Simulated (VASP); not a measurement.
Given:

```
Sn
1.0
    0.00000     3.26117     3.26117
    3.26117     0.00000     3.26117
    3.26117     3.26117     0.00000
Sn
2
Direct
  0.00000   0.00000   0.00000
  0.25000   0.25000   0.25000
```

Computed with MS2 meta-GGA, VASP's PBE PAW potentials (set 64) (plane waves; VASP). Numerical set-up: 520 eV cut-off, 11×11×11 Γ-centred mesh, tetrahedra with Blöchl corrections, potentials Sn_d.

Q: Give the energies of bands 12 to 17 at the high-symmetry points, in eV from the Fermi level.

A: 
```json
[
 {"band": "12", "Γ": "-0.55", "X": "-7.48", "U": "-7.00", "L": "-6.29", "W": "-7.42"},
 {"band": "13", "Γ": "0.00", "X": "-2.52", "U": "-3.43", "L": "-1.18", "W": "-3.10"},
 {"band": "14", "Γ": "0.00", "X": "-2.52", "U": "-2.16", "L": "-1.18", "W": "-3.10"},
 {"band": "15", "Γ": "0.00", "X": "0.76", "U": "1.05", "L": "0.00", "W": "3.39"},
 {"band": "16", "Γ": "2.11", "X": "0.76", "U": "3.30", "L": "3.17", "W": "3.39"},
 {"band": "17", "Γ": "2.11", "X": "7.66", "U": "5.69", "L": "3.17", "W": "3.93"}
]
```

It has no gap at this level: it comes out as a metal or semimetal. Spin–orbit coupling was left out; it would split the threefold level at Γ (bands 13 to 15).

The compound is Sn in the diamond structure, grey tin, stable below 13 °C. It was relaxed first.
